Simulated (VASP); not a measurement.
# BCl (F-43m) in VASP: notebook, part 2 of 2

VASP 6.6.1.

### Step 3. Single point, PBE

This run uses another cell than the first one, of 25.07 Å³/atom.

INCAR

```
SYSTEM = BCl
ALGO     = Normal         ! electronic algorithm
EDIFF    = 1E-6           ! SCF threshold, eV
ENCUT    = 500            ! plane-wave cutoff, eV
GGA      = PE             ! functional
GGA_COMPAT= .FALSE.      
ISIF     = 2              ! what is computed and relaxed
ISMEAR   = 0              ! smearing method
LASPH    = .TRUE.         ! aspherical terms in the spheres
LCHARG   = .FALSE.        ! write CHGCAR
LREAL    = .FALSE.        ! projectors in reciprocal space
LWAVE    = .FALSE.        ! write WAVECAR
NBANDS   = 12             ! bands
NELM     = 120            ! most SCF steps
PREC     = Accurate       ! precision mode
SIGMA    = 0.1            ! smearing width, eV
```

KPOINTS

```
k-points
0
G
  6 6 6
  0 0 0
```

POSCAR

```
BCl
1.0
    0.0000000000      2.9268411431      2.9268411431
    2.9268411431      0.0000000000      2.9268411431
    2.9268411431      2.9268411431      0.0000000000
B Cl
1 1
Direct
    0.0000000000      0.0000000000      0.0000000000
    0.7500000000      0.7500000000      0.7500000000
```

Potentials or basis: VASP PAW PBE potentials, release 64 (B, Cl).

The run is started by

```
> cat potpaw_PBE.64/B/POTCAR potpaw_PBE.64/Cl/POTCAR > POTCAR
> mpirun -np 1 vasp_std > vasp.out
```

Run time: 16 s. Hardware: 1 thread of Intel Xeon 8259CL, shared host; peak memory 0.16 GiB.

It converged, with:

```
Free energy            : -5.3116 eV
Pressure               : 0.0 GPa
Band gap on the k mesh : 1.31 eV (least direct gap 1.63 eV)
```

Levels at points of the mesh, in eV from the valence-band top:
```
           k point  band 1  band 2  band 3  band 4  band 5  band 6  band 7  band 8  band 9  band 10
(0.00, 0.00, 0.00)  -15.35   -3.53   -2.89   -2.89   -2.89    2.20    2.20    2.20    7.62    11.06
(0.50, 0.00, 0.00)  -15.05   -6.14   -3.27   -3.27   -1.42    2.85    2.85    3.54    9.21    10.21
(0.50, 0.50, 0.00)  -14.95   -6.25   -3.81   -3.81   -0.32    1.31    4.12    4.12    8.06     9.11
```

### Step 4. Relaxation of cell and atoms, PBE

INCAR

```
PREC = Accurate
ENCUT = 500
EDIFF = 1E-7
ISMEAR = 0
SIGMA = 0.1
LREAL = False
LASPH = True
NELM = 120
ALGO = Normal
ISIF = 3
LWAVE = False
LCHARG = False
GGA = PE
IBRION = 2
NSW = 90
EDIFFG = -0.04
GGA_COMPAT = False
NELMIN = 4
```

KPOINTS

```
Automatic mesh
0
Gamma
  6 6 6
```

POSCAR

```
BCl
1.0
    0.0000000000      2.4525884600      2.4525884600
    2.4525884600      0.0000000000      2.4525884600
    2.4525884600      2.4525884600      0.0000000000
B Cl
1 1
Direct
    0.0000000000      0.0000000000      0.0000000000
    0.7500000000      0.7500000000      0.7500000000
```

Potentials or basis: VASP PAW PBE potentials, release 64 (B, Cl).

The run is started by

```
> cat potpaw_PBE.64/B/POTCAR potpaw_PBE.64/Cl/POTCAR > POTCAR
> mpirun -np 1 vasp_std > vasp.out
```

OUTCAR:

```text
PREC = Accurate
   ENCUT = 500
   EDIFF = 1E-7
   ISMEAR = 0
   LREAL = False
   LASPH = True
   NELM = 120
   ISIF = 3
   GGA = PE
   IBRION = 2
   NSW = 90
   EDIFFG = -0.04
   NELMIN = 4

 ion  position               nearest neighbor table
   1  0.000  0.000  0.000-   2 2.12   2 2.12   2 2.12   2 2.12
   2  0.750  0.750  0.750-   1 2.12   1 2.12   1 2.12   1 2.12

  LATTYP: Found a face centered cubic cell.
 ALAT       =     4.9051769200

  Lattice vectors:

 A1 = (   0.0000000000,   2.4525884600,   2.4525884600)
 A2 = (   2.4525884600,   0.0000000000,   2.4525884600)
 A3 = (   2.4525884600,   2.4525884600,   0.0000000000)

Analysis of symmetry for initial positions (statically):
=====================================================================
 Subroutine PRICEL returns:
 Original cell was already a primitive cell.

 Routine SETGRP: Setting up the symmetry group for a
 face centered cubic supercell.

 Subroutine GETGRP returns: Found 24 space group operations
 (whereof 24 operations were pure point group operations)
 out of a pool of 48 trial point group operations.

The static configuration has the point symmetry T_d .

Analysis of symmetry for dynamics (positions and initial velocities):
=====================================================================
 Subroutine PRICEL returns:
 Original cell was already a primitive cell.

[... 139 lines left out ...]

 number of electron      10.0000000 magnetization

 Free energy of the ion-electron system (eV)
  ---------------------------------------------------
  ext. energy  EPLUGINS =         0.00000000
  ---------------------------------------------------
  free energy    TOTEN  =        -4.14518703 eV

  energy without entropy =       -4.13633224  energy(sigma->0) =       -4.14075963

 E-fermi :   6.5971     XC(G=0):  -9.9829

 val. band max:        6.5551687532   @ k =  -0.3333   0.3333   0.1667
 cond. band min:       6.6426943919   @ k =  -0.3333   0.5000   0.1667
 fundamental gap:      0.0875256387
 Fermi energy:         6.5970582360

 k-point     1 :       0.0000    0.0000    0.0000
  band No.  band energies     occupation
      1     -13.7092      2.00000
      2       0.5051      2.00000
      3       0.5051      2.00000
      4       0.5051      2.00000
      5       3.4805      2.00000
      6       6.8263      0.00119
      7       6.8263      0.00119
      8       6.8263      0.00119
      9      14.4256      0.00000
[... 321 lines left out ...]
--------------------------------------- Ionic step        5  -------------------------------------------

 number of electron      10.0000003 magnetization

 Free energy of the ion-electron system (eV)
  ---------------------------------------------------
  ext. energy  EPLUGINS =         0.00000000
  ---------------------------------------------------
  free energy    TOTEN  =        -5.30258087 eV

  energy without entropy =       -5.30258087  energy(sigma->0) =       -5.30258087

 E-fermi :   0.7941     XC(G=0):  -7.5856

 val. band max:        0.3460187107   @ k =  -0.3333   0.5000   0.1667
 cond. band min:       1.6632290743   @ k =   0.5000   0.5000   0.0000
 fundamental gap:      1.3172103636
 Fermi energy:         0.7941185118

 k-point     1 :       0.0000    0.0000    0.0000
  band No.  band energies     occupation
      1     -14.9970      2.00000
      2      -3.1821      2.00000
      3      -2.5430      2.00000
      4      -2.5430      2.00000
      5      -2.5430      2.00000
      6       2.5485      0.00000
      7       2.5485      0.00000
      8       2.5485      0.00000
      9       7.9655      0.00000
[... 207 lines left out ...]
  FREE ENERGIE OF THE ION-ELECTRON SYSTEM (eV)
  ---------------------------------------------------
  free  energy   TOTEN  =        -5.3025808734 eV

  energy  without entropy=       -5.3025808734  energy(sigma->0) =       -5.30258087

 reached required accuracy - stopping structural energy minimisation
```

CONTCAR:

```text
BCl
   1.00000000000000
     0.0000000000000000    2.9278527632441977    2.9278527632441977
     2.9278527632441977    0.0000000000000000    2.9278527632441977
     2.9278527632441977    2.9278527632441977    0.0000000000000000
  B               Cl
     1     1
Direct
     0.0000000000000000    0.0000000000000000    0.0000000000000000
     0.7500000000000000    0.7500000000000000    0.7500000000000000

  0.00000000E+00  0.00000000E+00  0.00000000E+00
  0.00000000E+00  0.00000000E+00  0.00000000E+00
```

Wall time 40 s (1 thread of Intel Xeon 8259CL, shared host); peak memory 0.15 GiB.

Results:

- Free energy: -5.3026 eV
- Relaxed volume: 25.10 Å³/atom
- Relaxed cell: a = 4.141 Å, b = 4.141 Å, c = 4.141 Å, α = 60.00°, β = 60.00°, γ = 60.00°
- Space group after relaxing (to 0.1 Å): F-43m (No. 216)
- Energy gained by relaxing: 578.7 meV/atom
- Ionic steps: 5
- Pressure after relaxing: 0.0 GPa
- Band gap on the k mesh: 1.32 eV (least direct gap 1.63 eV)

The path:
| step | energy change (eV) | largest force (eV/Å) | pressure (GPa) | volume (Å³) |
| --- | --- | --- | --- | --- |
| 1 | 0.0000 | 0.0000 | 21.62 | 29.51 |
| 2 | -0.8744 | 0.0000 | 9.39 | 38.85 |
| 3 | -1.1363 | 0.0000 | -1.62 | 54.16 |
| 4 | -1.1567 | 0.0000 | -0.33 | 50.92 |
| 5 | -1.1574 | 0.0000 | 0.01 | 50.20 |

Final structure:
```
B Cl
1.0
     0.00000    2.92785    2.92785
     2.92785    0.00000    2.92785
     2.92785    2.92785    0.00000
B Cl
1 1
Cartesian
  0.0000 0.0000 0.0000
  4.3918 4.3918 4.3918
```

Caveat: the volume moved by over 15 % at a fixed basis, so the end points are rough. A k mesh can miss the band edges.

The gap in the log of VASP goes by the Fermi energy; the results here count the filled bands.